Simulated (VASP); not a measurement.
```xyz
3
Lattice="0.0000 2.9790 2.9790 2.9790 0.0000 2.9790 2.9790 2.9790 0.0000" Properties=species:S:1:pos:R:3 pbc="T T T"
Li     1.4895     1.4895     1.4895
Li     4.4685     4.4685     4.4685
Se     2.9790     5.9580     2.9790
```

Method: PBEsol GGA, VASP's PBE PAW potentials (set 64) (plane waves; VASP). Numerical set-up: 600 eV cut-off, 6×6×6 Γ-centred mesh, Gaussian smearing of 0.050 eV, potentials Li_sv Se.

Energy and stress use the plane-wave basis of the starting cell.

**Question.** The ions, cell shape and volume at an external pressure of 30.0 GPa are relaxed. What does this cell relax into?

**Answer.** 
```xyz
3
Lattice="0.0000 2.6077 2.6077 2.6077 0.0000 2.6077 2.6077 2.6077 0.0000" Properties=species:S:1:pos:R:3 pbc="T T T"
Li     1.3039     1.3039     1.3039
Li     3.9116     3.9116     3.9116
Se     0.0000     0.0000     0.0000
```
Space group Fm-3m (225), at a tolerance of 0.03 Å.

**Question.** How do energy and volume change from the first to the last step?

**Answer.** The energy (σ→0) changes by +384.7 meV/atom and the volume by -32.9 %, in 15 ionic steps.

```json
[
 {"step": "1", "E(σ→0) (eV)": "-11.5601", "max force (eV/Å)": "0.000", "pressure (GPa)": "-0.22", "volume (Å³)": "52.87"},
 {"step": "2", "E(σ→0) (eV)": "-9.3770", "max force (eV/Å)": "0.000", "pressure (GPa)": "50.62", "volume (Å³)": "31.29"},
 {"step": "3", "E(σ→0) (eV)": "-10.4024", "max force (eV/Å)": "0.000", "pressure (GPa)": "30.15", "volume (Å³)": "35.45"},
 {"step": "4", "E(σ→0) (eV)": "-10.4585", "max force (eV/Å)": "0.000", "pressure (GPa)": "29.00", "volume (Å³)": "35.75"},
 {"step": "5", "E(σ→0) (eV)": "-10.4570", "max force (eV/Å)": "0.000", "pressure (GPa)": "29.03", "volume (Å³)": "35.74"},
 {"step": "6", "E(σ→0) (eV)": "-10.4526", "max force (eV/Å)": "0.000", "pressure (GPa)": "29.12", "volume (Å³)": "35.72"},
 {"step": "7", "E(σ→0) (eV)": "-10.4525", "max force (eV/Å)": "0.000", "pressure (GPa)": "29.13", "volume (Å³)": "35.72"},
 {"step": "8", "E(σ→0) (eV)": "-10.4524", "max force (eV/Å)": "0.000", "pressure (GPa)": "29.13", "volume (Å³)": "35.72"},
 {"step": "9", "E(σ→0) (eV)": "-10.4520", "max force (eV/Å)": "0.000", "pressure (GPa)": "29.13", "volume (Å³)": "35.72"},
 {"step": "10", "E(σ→0) (eV)": "-10.4513", "max force (eV/Å)": "0.000", "pressure (GPa)": "29.15", "volume (Å³)": "35.71"},
 {"step": "11", "E(σ→0) (eV)": "-10.4498", "max force (eV/Å)": "0.000", "pressure (GPa)": "29.18", "volume (Å³)": "35.70"},
 {"step": "12", "E(σ→0) (eV)": "-10.4470", "max force (eV/Å)": "0.000", "pressure (GPa)": "29.23", "volume (Å³)": "35.69"},
 {"step": "13", "E(σ→0) (eV)": "-10.4412", "max force (eV/Å)": "0.000", "pressure (GPa)": "29.35", "volume (Å³)": "35.66"},
 {"step": "14", "E(σ→0) (eV)": "-10.4296", "max force (eV/Å)": "0.000", "pressure (GPa)": "29.60", "volume (Å³)": "35.59"},
 {"step": "15", "E(σ→0) (eV)": "-10.4061", "max force (eV/Å)": "0.000", "pressure (GPa)": "30.08", "volume (Å³)": "35.47"}
]
```

The compound is Li2Se in the antifluorite structure. This run relaxes it under an external pressure of 30 GPa. Symmetry was kept, so distortions that lower it aren't found.
